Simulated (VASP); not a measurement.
# Si (a cell with a defect) in VASP: single point with LDA

Aim: the single point of Si (a cell with a defect) with LDA.

All numbers are computed with VASP 6.6.1; they aren't measurements. Logs are shortened: lines on timing, memory, paths and dates and some standing lists are left out, and cuts for length are marked.

### Step 1. The cell of the first run

The cell holds a defect, 63 atoms: a = 10.860 Å, b = 10.860 Å, c = 10.860 Å, α = 90.00°, β = 90.00°, γ = 90.00°.

### Step 2. Single point, LDA

Contents of INCAR:

```
ALGO     = Normal         # electronic algorithm
EDIFF    = 1E-7           # SCF threshold, eV
ENCUT    = 520            # plane-wave cutoff, eV
GGA      = CA             # functional
ISIF     = 2              # what is computed and relaxed
ISMEAR   = 0              # smearing method
LASPH    = T              # aspherical terms in the spheres
LCHARG   = F              # write CHGCAR
LREAL    = Auto         
LWAVE    = F              # write WAVECAR
NBANDS   = 163            # bands
NELM     = 100            # most SCF steps
PREC     = Accurate       # precision mode
SIGMA    = 0.05           # smearing width, eV
```

Contents of KPOINTS:

```
k-points
0
Gamma
  1 1 1
```

Contents of POSCAR:

```
Si
1.0
   10.8600000000      0.0000000000      0.0000000000
    0.0000000000     10.8600000000      0.0000000000
    0.0000000000      0.0000000000     10.8600000000
Si
63
Direct
    0.5000000000      0.0000000000      0.0000000000
    0.6246790055      0.1246790055      0.1245980663
    0.7498599448      0.2498599448     -0.0001801105
    0.8752000000      0.3752000000      0.1248000000
    0.7486585635      0.0014046041      0.2513414365
    0.8754019337      0.1246790055      0.3753209945
    0.0000000000      0.0000000000      0.0000000000
    0.1255335175      0.1254871087      0.1255335175
    0.2501400552      0.2498599448      0.0001801105
    0.3745128913      0.3744664825      0.1255335175
    0.5000000000      0.5000000000      0.0000000000
    0.6254871087      0.6255335175      0.1255335175
    0.7498599448      0.7501400552      0.0001801105
    0.8744664825      0.8745128913      0.1255335175
    0.2513414365     -0.0014046041      0.2513414365
    0.5014046041      0.2486585635      0.2513414365
    0.6246790055      0.3754019337      0.3753209945
    0.7498599448      0.5001801105      0.2501400552
    0.8744664825      0.6255335175      0.3745128913
    0.3757383978      0.1242616022      0.3757383978
    0.6242616022      0.1242616022      0.6242616022
    0.7486585635      0.2486585635      0.4985953959
    0.8744664825      0.3744664825      0.6254871087
    0.7486585635     -0.0014046041      0.7486585635
    0.8744664825      0.1254871087      0.8744664825
    0.0000000000      0.5000000000      0.0000000000
    0.1248000000      0.6248000000      0.1248000000
    0.2501400552      0.7501400552     -0.0001801105
    0.3753209945      0.8753209945      0.1245980663
    0.0001801105      0.2498599448      0.2501400552
    0.1255335175      0.3744664825      0.3745128913
    0.2501400552      0.4998198895      0.2501400552
    0.3753209945      0.6245980663      0.3753209945
    0.4985953959      0.7513414365      0.2513414365
    0.6242616022      0.8757383978      0.3757383978
    0.0000000000      0.0000000000      0.5000000000
    0.1245980663      0.1246790055      0.6246790055
    0.2513414365      0.2486585635      0.5014046041
    0.3753209945      0.3754019337      0.6246790055
    0.5000000000      0.5000000000      0.5000000000
    0.6246790055      0.6245980663      0.6246790055
    0.7486585635      0.7513414365      0.5014046041
    0.8754019337      0.8753209945      0.6246790055
    0.2513414365      0.0014046041      0.7486585635
    0.3753209945      0.1246790055      0.8754019337
    0.4985953959      0.2486585635      0.7486585635
    0.6254871087      0.3744664825      0.8744664825
    0.7498599448      0.4998198895      0.7498599448
    0.8752000000      0.6248000000      0.8752000000
   -0.0001801105      0.7501400552      0.2501400552
    0.1245980663      0.8753209945      0.3753209945
    0.0000000000      0.5000000000      0.5000000000
    0.1255335175      0.6255335175      0.6254871087
    0.2513414365      0.7513414365      0.4985953959
    0.3757383978      0.8757383978      0.6242616022
   -0.0001801105      0.2498599448      0.7498599448
    0.1248000000      0.3752000000      0.8752000000
    0.2501400552      0.5001801105      0.7498599448
    0.3745128913      0.6255335175      0.8744664825
    0.5014046041      0.7513414365      0.7486585635
    0.6246790055      0.8753209945      0.8754019337
    0.0001801105      0.7501400552      0.7498599448
    0.1255335175      0.8745128913      0.8744664825
```

Potentials or basis: VASP PAW LDA potentials, release 64 (Si).

Run with:

```sh
$ cat potpaw_LDA.64/Si/POTCAR > POTCAR
$ mpirun -np 1 vasp_gam > vasp.out
```

OUTCAR:

```text
EDIFF = 1E-7
   ENCUT = 520
   GGA = CA
   ISIF = 2
   ISMEAR = 0
   LASPH = T
   LREAL = Auto
   NELM = 100
   PREC = Accurate

 ion  position               nearest neighbor table
   1  0.500  0.000  0.000-   2 2.34  29 2.34  45 2.34  61 2.34
   2  0.625  0.125  0.125-   1 2.34   5 2.35  16 2.35   3 2.35
   3  0.750  0.250  1.000-  25 2.35  47 2.35   2 2.35   4 2.36
   4  0.875  0.375  0.125-  26 2.35  18 2.36   3 2.36  30 2.36
   5  0.749  0.001  0.251-   2 2.35   6 2.35  35 2.35  14 2.37
   6  0.875  0.125  0.375-  36 2.34  22 2.35   5 2.35  30 2.35
[... 46 lines left out ...]
  53  0.126  0.626  0.625-  58 2.35  62 2.35  52 2.36  54 2.37
  54  0.251  0.751  0.499-  33 2.35  51 2.35  55 2.35  53 2.37
  55  0.376  0.876  0.624-  44 2.35  54 2.35  60 2.35
  56  1.000  0.250  0.750-  23 2.35  25 2.35  37 2.35  57 2.36
  57  0.125  0.375  0.875-  26 2.35   9 2.36  56 2.36  58 2.36
  58  0.250  0.500  0.750-  53 2.35  59 2.35  39 2.35  57 2.36
  59  0.375  0.626  0.874-  28 2.35  58 2.35  11 2.36  60 2.37
  60  0.501  0.751  0.749-  41 2.35  61 2.35  55 2.35  59 2.37
  61  0.625  0.875  0.875-   1 2.34  24 2.35  60 2.35  13 2.35
  62  0.000  0.750  0.750-  53 2.35  63 2.35  43 2.35  49 2.36
  63  0.126  0.875  0.874-  28 2.35  62 2.35   7 2.36  44 2.37

  LATTYP: Found a simple cubic cell.
 ALAT       =    10.8600000000

  Lattice vectors:

 A1 = (  10.8600000000,   0.0000000000,   0.0000000000)
 A2 = (   0.0000000000,  10.8600000000,   0.0000000000)
 A3 = (   0.0000000000,   0.0000000000,  10.8600000000)

Analysis of symmetry for initial positions (statically):
=====================================================================
 Subroutine PRICEL returns:
 Original cell was already a primitive cell.

 Routine SETGRP: Setting up the symmetry group for a
 simple cubic supercell.

 Subroutine GETGRP returns: Found 24 space group operations
 (whereof  8 operations were pure point group operations)
 out of a pool of 48 trial point group operations.

The static configuration has the point symmetry D_2d.
 The point group associated with its full space group is T_d .

Analysis of symmetry for dynamics (positions and initial velocities):
=====================================================================
 Subroutine PRICEL returns:
 Original cell was already a primitive cell.

 Routine SETGRP: Setting up the symmetry group for a
 simple cubic supercell.

 Subroutine GETGRP returns: Found 24 space group operations
 (whereof  8 operations were pure point group operations)
 out of a pool of 48 trial point group operations.

The dynamic configuration has the point symmetry D_2d.
 The point group associated with its full space group is T_d .

 Subroutine INISYM returns: Found 24 space group operations
 (whereof  8 operations are pure point group operations),
 and found     1 'primitive' translations

----------------------------------------------------------------------------------------

                                     Primitive cell

  volume of cell :    1280.8241

  direct lattice vectors                    reciprocal lattice vectors
    10.860000000  0.000000000  0.000000000     0.092081031  0.000000000  0.000000000
     0.000000000 10.860000000  0.000000000     0.000000000  0.092081031  0.000000000
     0.000000000  0.000000000 10.860000000     0.000000000  0.000000000  0.092081031

  length of vectors
    10.860000000 10.860000000 10.860000000     0.092081031  0.092081031  0.092081031

  position of ions in fractional coordinates (direct lattice)
     0.500000000  0.000000000  0.000000000
     0.624679005  0.124679005  0.124598066
     0.749859945  0.249859945  0.999819890
     0.875200000  0.375200000  0.124800000
     0.748658564  0.001404604  0.251341436
     0.875401934  0.124679005  0.375320995
[... 55 lines left out ...]
     0.000180110  0.750140055  0.749859945
     0.125533518  0.874512891  0.874466482

  ion indices of the primitive-cell ions
   primitive index   ion index
                 1           1
                 2           2
                 3           3
                 4           4
                 5           5
                 6           6
[... 55 lines left out ...]
                62          62
                63          63

----------------------------------------------------------------------------------------

 KPOINTS: k-points

Automatic generation of k-mesh.
 Grid dimensions read from file:
 generate k-points for:    1    1    1

 Generating k-lattice:

  Cartesian coordinates                     Fractional coordinates (reciprocal lattice)
     0.092081031  0.000000000  0.000000000     1.000000000  0.000000000  0.000000000
     0.000000000  0.092081031  0.000000000     0.000000000  1.000000000  0.000000000
     0.000000000  0.000000000  0.092081031     0.000000000  0.000000000  1.000000000

  Length of vectors
     0.092081031  0.092081031  0.092081031

  Shift w.r.t. Gamma in fractional coordinates (k-lattice)
     0.000000000  0.000000000  0.000000000

 Subroutine IBZKPT returns following result:
 ===========================================

 Found      1 irreducible k-points:

 Following reciprocal coordinates:
            Coordinates               Weight
  0.000000  0.000000  0.000000      1.000000
   k-points           NKPTS =      1   k-points in BZ     NKDIM =      1   number of bands    NBANDS=    163
   number of dos      NEDOS =    301   number of ions     NIONS =     63
   total plane-waves  NPLWV = 592704
   dimension x,y,z NGX =    84 NGY =   84 NGZ =   84
   dimension x,y,z NGXF=   168 NGYF=  168 NGZF=  168
   ions per type =              63
   NGX,Y,Z   is equivalent  to a cutoff of  12.86, 12.86, 12.86 a.u.
   NGXF,Y,Z  is equivalent  to a cutoff of  25.72, 25.72, 25.72 a.u.
 SYSTEM =  unknown system
   PREC   = accura    normal or accurate (medium, high low for compatibility)
   ISTART =      0    job   : 0-new  1-cont  2-samecut
   ICHARG =      2    charge: 1-file 2-atom 10-const
   ISPIN  =      1    spin polarized calculation?
   LNONCOLLINEAR =      F non collinear calculations
   LSORBIT =      F    spin-orbit coupling
   LASPH  =      T    aspherical Exc in radial PAW
   ENCUT  =  520.0 eV  38.22 Ry    6.18 a.u.  20.19 20.19 20.19*2*pi/ulx,y,z
   NELM   =    100;   NELMIN=  2; NELMDL= -5     # of ELM steps
   EDIFF  = 0.1E-06   stopping-criterion for ELM
   LREAL  =      T    real-space projection
   EDIFFG = 0.1E-05   stopping-criterion for IOM
   NSW    =      0    number of steps for IOM
   IBRION =     -1    ionic relax: 0-MD 1-quasi-New 2-CG
   NFREE  =      0    steps in history (QN), initial steepest desc. (CG)
   ISIF   =      2    stress and relaxation
   ISYM   =      2    0-nonsym 1-usesym 2-fastsym
   POTIM  = 0.5000    time-step for ionic-motion
   TEBEG  =    0.0;   TEEND  =   0.0 temperature during run
   PSTRESS=    0.0 pullay stress
   NELECT =     252.0000    total number of electrons
   NUPDOWN=      -1.0000    fix difference up-down
   EMIN   =  10.00;   EMAX   =-10.00  energy-range for DOS
   EFERMI =   0.00;   METHOD = LEGACY
   ISMEAR =     0;   SIGMA  =   0.05  broadening in eV -4-tet -1-fermi 0-gaus
   EFERMI_NEDOS =   21; number of points for ismear=-14 and -15
   IALGO  =     38    algorithm
   IMIX   =      4    mixing-type and parameters
     AMIX     =   0.40;   BMIX     =  1.00
     AMIX_MAG =   1.60;   BMIX_MAG =  1.00
  volume/ion in A,a.u.               =      20.33       137.20
  Fermi-wavevector in a.u.,A,eV,Ry     =   0.952164  1.799329 12.335269  0.906617
  Thomas-Fermi vector in A             =   2.080702
   LORBIT       =      0    0 simple, 1 ext, 2 COOP (PROOUT), +10 PAW based schemes
   GGA     = CA    functional components
   LHFCALC =     F    Hartree Fock is set to
   AEXX    =    0.0000 exact exchange contribution
   IVDW    =     0    specifies the selected vdW correction
   LEPSILON=     F    determine dielectric tensor
   LRPA    =     F    only Hartree local field effects (RPA)
 non-spin polarized calculation
 Gauss-broadening in eV      SIGMA  =   0.05
  energy-cutoff  :      520.00
  volume of cell :     1280.82
 maximum number of plane-waves:     17229
 NGX is ok and might be reduce to    84
   NGX = 41   NGY = 41   NGZ = 41

 number of electron     251.9999974 magnetization

 Free energy of the ion-electron system (eV)
  ---------------------------------------------------
  ext. energy  EPLUGINS =         0.00000000
  ---------------------------------------------------
  free energy    TOTEN  =      -365.30312021 eV

  energy without entropy =     -365.22442508  energy(sigma->0) =     -365.26377265

 E-fermi :   6.1910     XC(G=0):  -9.5380

 val. band max:        5.3473420115   @ k =   0.0000   0.0000   0.0000
 cond. band min:       6.2065129896   @ k =   0.0000   0.0000   0.0000
 fundamental gap:      0.8591709781
 Fermi energy:         6.1909986559

 k-point     1 :       0.0000    0.0000    0.0000
  band No.  band energies     occupation
      1      -6.2836      2.00000
      2      -5.2356      2.00000
      3      -5.2356      2.00000
      4      -5.2268      2.00000
      5      -5.2268      2.00000
      6      -5.2268      2.00000
[... 130 lines left out ...]
    137       6.7462      0.00000
    138       6.8370      0.00000
 [bands above 138 left out]

------------------------ aborting loop because EDIFF is reached ----------------------------------------

  FORCE on cell =-STRESS in cart. coord.  units (eV):
  Direction    XX          YY          ZZ          XY          YZ          ZX
  --------------------------------------------------------------------------------------
  -------------------------------------------------------------------------------------
  Total      -10.2714906    -10.2714906    -10.2714906      0.0000000      0.0000000     -0.0000000
  in kB      -12.8485636    -12.8485636    -12.8485636      0.0000000      0.0000000     -0.0000000
  external PRESSURE =     -12.8485636 kB  Pullay stress =       0.0000000 kB

 VOLUME and BASIS-vectors are now :
 -----------------------------------------------------------------------------
  energy-cutoff  :      520.00
  volume of cell :     1280.82
      direct lattice vectors                 reciprocal lattice vectors
    10.860000000  0.000000000  0.000000000     0.092081031  0.000000000  0.000000000
     0.000000000 10.860000000  0.000000000     0.000000000  0.092081031  0.000000000
     0.000000000  0.000000000 10.860000000     0.000000000  0.000000000  0.092081031

 POSITION                                       TOTAL-FORCE (eV/Angst)
 -----------------------------------------------------------------------------------
      5.43000      0.00000      0.00000        -0.000000     -0.000000     -0.000000
      6.78401      1.35401      1.35314         0.001123      0.001123      0.004776
      8.14348      2.71348     10.85804        -0.004708     -0.004708     -0.007882
      9.50467      4.07467      1.35533        -0.003306     -0.003306      0.003306
      8.13043      0.01525      2.72957        -0.001976      0.003123      0.001976
      9.50686      1.35401      4.07599        -0.004776      0.001123     -0.001123
[... 55 lines left out ...]
      0.00196      8.14652      8.14348         0.007882      0.004708     -0.004708
      1.36329      9.49721      9.49671        -0.004071     -0.004213      0.004071
 -----------------------------------------------------------------------------------
    total drift:                               -0.000000     -0.000000     -0.000000

  FREE ENERGIE OF THE ION-ELECTRON SYSTEM (eV)
  ---------------------------------------------------
  free  energy   TOTEN  =      -365.3031202135 eV

  energy  without entropy=     -365.2244250841  energy(sigma->0) =     -365.26377265
```

Run time: 9.7 min. Hardware: 1 thread of AMD EPYC 7R13, shared host; peak memory 0.65 GiB.

Results:

| Quantity | Value |
| --- | --- |
| Free energy | -365.3031 eV |
| Pressure | -1.3 GPa |
| Largest force | 0.010 eV/Å |
| Band gap on the k mesh | zero (filled and empty bands touch) |

Forces on the atoms (eV/Å):
```
Si   0.000  0.000  0.000
Si   0.001  0.001  0.005
Si  -0.005 -0.005 -0.008
Si  -0.003 -0.003  0.003
Si  -0.002  0.003  0.002
Si  -0.005  0.001 -0.001
Si   0.000  0.000  0.000
Si  -0.004  0.004 -0.004
Si   0.005 -0.005  0.008
Si  -0.004  0.004 -0.004
Si   0.000  0.000  0.000
Si   0.004 -0.004 -0.004
Si  -0.005  0.005  0.008
Si   0.004 -0.004 -0.004
Si   0.002 -0.003  0.002
Si   0.003 -0.002  0.002
Si   0.001 -0.005 -0.001
Si  -0.005  0.008  0.005
Si   0.004 -0.004 -0.004
Si  -0.003  0.003 -0.003
Si   0.003  0.003  0.003
Si  -0.002 -0.002 -0.003
Si   0.004  0.004  0.004
Si  -0.002 -0.003 -0.002
Si   0.004  0.004  0.004
Si   0.000  0.000  0.000
Si   0.003  0.003  0.003
Si   0.005  0.005 -0.008
Si  -0.001 -0.001  0.005
Si   0.008 -0.005  0.005
Si  -0.004  0.004 -0.004
Si   0.005 -0.008  0.005
Si  -0.001  0.005 -0.001
Si  -0.003  0.002  0.002
Si   0.003 -0.003 -0.003
Si   0.000  0.000  0.000
Si   0.005  0.001  0.001
Si   0.002 -0.002  0.003
Si  -0.001 -0.005  0.001
Si   0.000  0.000  0.000
Si   0.001  0.005  0.001
Si  -0.002  0.002  0.003
Si  -0.005 -0.001  0.001
Si   0.002  0.003 -0.002
Si  -0.001  0.001 -0.005
Si  -0.003 -0.002 -0.002
Si   0.004  0.004  0.004
Si  -0.005 -0.008 -0.005
Si  -0.003  0.003 -0.003
Si  -0.008  0.005  0.005
Si   0.005 -0.001 -0.001
Si   0.000  0.000  0.000
Si  -0.004 -0.004  0.004
Si   0.002  0.002 -0.003
Si  -0.003 -0.003  0.003
Si  -0.008 -0.005 -0.005
Si   0.003 -0.003 -0.003
Si   0.005  0.008 -0.005
Si  -0.004 -0.004  0.004
Si   0.003  0.002 -0.002
Si   0.001 -0.001 -0.005
Si   0.008  0.005 -0.005
Si  -0.004 -0.004  0.004
```

Levels at points of the mesh, in eV from the Fermi level:
```tsv
k point	band 123	band 124	band 125	band 126	band 127	band 128
(0.00, 0.00, 0.00)	-0.84	-0.84	-0.84	0.02	0.02	0.02
```

Caveat: the k points lie up to 0.58 Å⁻¹ apart.

The gap in the log of VASP goes by the Fermi energy; the results here count the filled bands.